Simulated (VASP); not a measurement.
Method: PBEsol GGA, VASP's PBE PAW potentials (set 64) (plane waves; VASP).

The input files of a VASP run:

**KPOINTS**
```
Regular mesh
0
G
  9 9 5
```

File POSCAR:
```
SiC
1
    3.0774695948     0.0000000000     0.0000000000
   -1.5387347974     2.6651671107     0.0000000000
    0.0000000000     0.0000000000     5.0506183967
Si C
2 2
Direct
  0.3333330000   0.6666670000   0.4809610502
  0.6666670000   0.3333330000   0.9809610502
  0.3333330000   0.6666670000   0.8940389498
  0.6666670000   0.3333330000   0.3940389498
```

**INCAR**
```
! general
SYSTEM   = SiC
PREC     = Accurate
ENCUT    = 520   ! plane-wave cut-off (eV)
LREAL    = F   ! projection in real space or not
LASPH    = T   ! aspherical one-centre terms

! electronic loop
EDIFF    = 1E-7   ! SCF stop (eV)
NELM     = 100
ALGO     = Normal   ! blocked Davidson

! smearing
ISMEAR   = 0   ! Gaussian
SIGMA    = 0.01   ! width (eV)

! functional
GGA      = PS   ! PBEsol

! ions
ISIF     = 2

! output
LWAVE    = F
LCHARG   = F

! other
LCALCPOL = T
DIPOL    = 0.123 0.137 0.151
```

POTCAR, in this order: Si C (PBE.64 set). Program: vasp_std.

What VASP printed:

OSZICAR:
```
       N       E                     dE             d eps       ncg     rms          rms(c)
DAV:   1     0.365297376209E+02    0.36530E+02   -0.75147E+03   864   0.120E+03
DAV:   2    -0.317947281640E+02   -0.68324E+02   -0.63052E+02  1200   0.191E+02
DAV:   3    -0.350987838754E+02   -0.33041E+01   -0.32877E+01  1128   0.428E+01
DAV:   4    -0.351391947794E+02   -0.40411E-01   -0.40368E-01  1060   0.539E+00
DAV:   5    -0.351399384058E+02   -0.74363E-03   -0.74344E-03  1112   0.698E-01    0.127E+01
DAV:   6    -0.315115615322E+02    0.36284E+01   -0.10339E+01  1056   0.205E+01    0.572E+00
DAV:   7    -0.313792929391E+02    0.13227E+00   -0.88264E-01  1084   0.634E+00    0.244E+00
DAV:   8    -0.313514745113E+02    0.27818E-01   -0.50116E-02  1028   0.165E+00    0.513E-01
DAV:   9    -0.313494775960E+02    0.19969E-02   -0.58603E-03  1096   0.567E-01    0.137E-01
DAV:  10    -0.313495907971E+02   -0.11320E-03   -0.42085E-04  1016   0.160E-01    0.483E-02
DAV:  11    -0.313495944715E+02   -0.36744E-05   -0.31985E-05  1080   0.491E-02    0.120E-02
DAV:  12    -0.313495943120E+02    0.15945E-06   -0.26727E-06  1080   0.123E-02    0.171E-03
DAV:  13    -0.313495944531E+02   -0.14108E-06   -0.26317E-07  1032   0.384E-03    0.112E-03
DAV:  14    -0.313495944689E+02   -0.15748E-07   -0.13082E-08   612   0.102E-03
   1 F= -.31349594E+02 E0= -.31349594E+02  d E =-.124273E-41
```

### OUTCAR
```
------------------------ aborting loop because EDIFF is reached ----------------------------------------
  FORCE on cell =-STRESS in cart. coord.  units (eV):
  Direction    XX          YY          ZZ          XY          YZ          ZX
  --------------------------------------------------------------------------------------
  Total        2.0203881      2.0203885     -1.7295449      0.0000000     -0.0000000      0.0000000
  in kB       78.1416555     78.1416709    -66.8928419      0.0000000     -0.0000000      0.0000000
  external PRESSURE =      29.7968281 kB  Pullay stress =       0.0000000 kB
  volume of cell :       41.43
      direct lattice vectors                 reciprocal lattice vectors
     3.077469595  0.000000000  0.000000000     0.324942284  0.187605497  0.000000000
    -1.538734797  2.665167111  0.000000000     0.000000000  0.375210994  0.000000000
     0.000000000  0.000000000  5.050618397     0.000000000  0.000000000  0.197995556
 POSITION                                       TOTAL-FORCE (eV/Angst)
 -----------------------------------------------------------------------------------
     -0.00000      1.77678      2.42915        -0.000000     -0.000000      2.106086
      1.53874      0.88839      4.95446        -0.000000     -0.000000      2.106086
     -0.00000      1.77678      4.51545         0.000000     -0.000000     -2.106086
      1.53874      0.88839      1.99014        -0.000000      0.000000     -2.106086
 -----------------------------------------------------------------------------------
    total drift:                                0.000055     -0.000032     -0.000055
  FREE ENERGIE OF THE ION-ELECTRON SYSTEM (eV)
  ---------------------------------------------------
  free  energy   TOTEN  =       -31.3495944689 eV

  energy  without entropy=      -31.3495944689  energy(sigma->0) =      -31.34959447

            Ionic dipole moment: p[ion]=(    -2.68355    -5.84205     2.94956 ) |e| Angst

 Total electronic dipole moment: p[elc]=(     0.00000    -0.00001    -1.26319 ) |e| Angst
```
(Selected blocks of OUTCAR.)

The structure comes from a computed database's SiC entry (P6_3mc); how it stands against other phases isn't given here. It was relaxed first.
